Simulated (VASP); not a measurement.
Calculation: PBE GGA with D3 dispersion (zero damping), VASP's PBE PAW potentials (set 64) (plane waves; VASP 6.6.1).

A VASP calculation is set up with these files.

### INCAR
```
ALGO  =  Normal
EDIFF  =  1E-7
ENCUT  =  520
GGA  =  PE
ISIF  =  2
ISMEAR  =  1
IVDW  =  11
LASPH  =  .True.
LCHARG  =  .False.
LMAXMIX  =  4
LREAL  =  .False.
LWAVE  =  .False.
NELM  =  100
PREC  =  Accurate
SIGMA  =  0.1
SYSTEM  =  Mg2Sn
```

POSCAR:
```
Mg2Sn
1
    0.0000000000     3.3357633153     3.3357633153
    3.3357633153     0.0000000000     3.3357633153
    3.3357633153     3.3357633153     0.0000000000
Mg Sn
2 1
Direct
  0.2500000000   0.2500000000   0.2500000000
  0.7500000000   0.7500000000   0.7500000000
  0.0000000000   1.0000000000   0.0000000000
```

**KPOINTS**
```
Automatic
0
Gamma
 8 8 8
```

POTCAR, in this order: Mg Sn_d (PBE.64 set). Program: vasp_std.

Output

### OSZICAR
```
       N       E                     dE             d eps       ncg     rms          rms(c)
DAV:   1     0.883102085486E+02    0.88310E+02   -0.86022E+03   759   0.148E+03
DAV:   2    -0.700614895470E+00   -0.89011E+02   -0.86907E+02   779   0.319E+02
DAV:   3    -0.750119154211E+01   -0.68006E+01   -0.66309E+01   969   0.840E+01
DAV:   4    -0.767210952750E+01   -0.17092E+00   -0.17088E+00   847   0.144E+01
DAV:   5    -0.767894481125E+01   -0.68353E-02   -0.68352E-02  1126   0.268E+00    0.333E+00
DAV:   6    -0.745121573267E+01    0.22773E+00   -0.24614E-01   899   0.219E+00    0.190E+00
DAV:   7    -0.738750596962E+01    0.63710E-01   -0.21511E-01   904   0.321E+00    0.466E-01
DAV:   8    -0.738886534151E+01   -0.13594E-02   -0.14371E-02   904   0.163E+00    0.165E-01
DAV:   9    -0.738908115100E+01   -0.21581E-03   -0.11355E-03   929   0.465E-01    0.317E-02
DAV:  10    -0.738908007834E+01    0.10727E-05   -0.91506E-05   873   0.665E-02    0.127E-02
DAV:  11    -0.738909108243E+01   -0.11004E-04   -0.36167E-05   817   0.534E-02    0.832E-03
DAV:  12    -0.738909115059E+01   -0.68167E-07   -0.75119E-07   939   0.107E-02
   1 F= -.80727233E+01 E0= -.80729360E+01  d E =0.638118E-03
```

OUTCAR:
```
------------------------ aborting loop because EDIFF is reached ----------------------------------------
 Edisp (eV)   -0.68363
  FORCE on cell =-STRESS in cart. coord.  units (eV):
  Direction    XX          YY          ZZ          XY          YZ          ZX
  --------------------------------------------------------------------------------------
  Total       0.63304     0.63304     0.63304    -0.00000    -0.00000    -0.00000
  in kB      13.66236    13.66236    13.66236    -0.00000    -0.00000    -0.00000
  external pressure =       13.66 kB  Pullay stress =        0.00 kB
  volume of cell :       74.24
      direct lattice vectors                 reciprocal lattice vectors
     0.000000000  3.335763315  3.335763315    -0.149890730  0.149890730  0.149890730
     3.335763315  0.000000000  3.335763315     0.149890730 -0.149890730  0.149890730
     3.335763315  3.335763315  0.000000000     0.149890730  0.149890730 -0.149890730
  FREE ENERGIE OF THE ION-ELECTRON SYSTEM (eV)
  ---------------------------------------------------
  free  energy   TOTEN  =        -8.0727232672 eV

  energy  without entropy=       -8.0733613855  energy(sigma->0) =       -8.07293597
```
(Selected blocks of OUTCAR.)

The compound is Mg2Sn in the antifluorite structure. This cell is one point of a volume scan, at 0.97 of the reference volume.
